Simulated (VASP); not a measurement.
A convergence study with VASP on Au (fcc): one setting is varied, all else stays as given below, so the limit is that of these other settings.

```yaml
crystal:
  lattice:
    - [0.00000, 2.04000, 2.04000]
    - [2.04000, 0.00000, 2.04000]
    - [2.04000, 2.04000, 0.00000]
  atoms:
    - { symbol: Au, position: [0.00000, 0.00000, 0.00000] }
```

Level of theory: PBEsol GGA, VASP's PBE PAW potentials (set 64) (plane waves; VASP 6.6.1). The tightest run used: 550 eV cut-off, 21×21×21 Monkhorst-Pack mesh, first-order Methfessel-Paxton smearing of 0.10 eV, potentials Au.

```
setting     E (eV/atom)  pressure (GPa)  irreducible k-points
----------  -----------  --------------  --------------------
1×1×1 mesh     -14.6676          -93.71                     1
2×2×2 mesh      -3.2203            7.40                     2
3×3×3 mesh      -4.3122           -5.92                     4
4×4×4 mesh      -3.8556            2.19                    10
5×5×5 mesh      -4.0315           -0.26                    10
6×6×6 mesh      -3.9045            0.44                    28
```

Q: These are the cheaper rows. Estimate the results at 21×21×21 mesh, and how far the last row shown lies from them.

A: 
| quantity | tightest run | last row shown is off by |
|---|---|---|
| E (eV/atom) | -3.9225 | 0.0179 |
| pressure (GPa) | -0.07 | 0.51 |

The compound is Au in the fcc structure. The cell was not relaxed at this level.
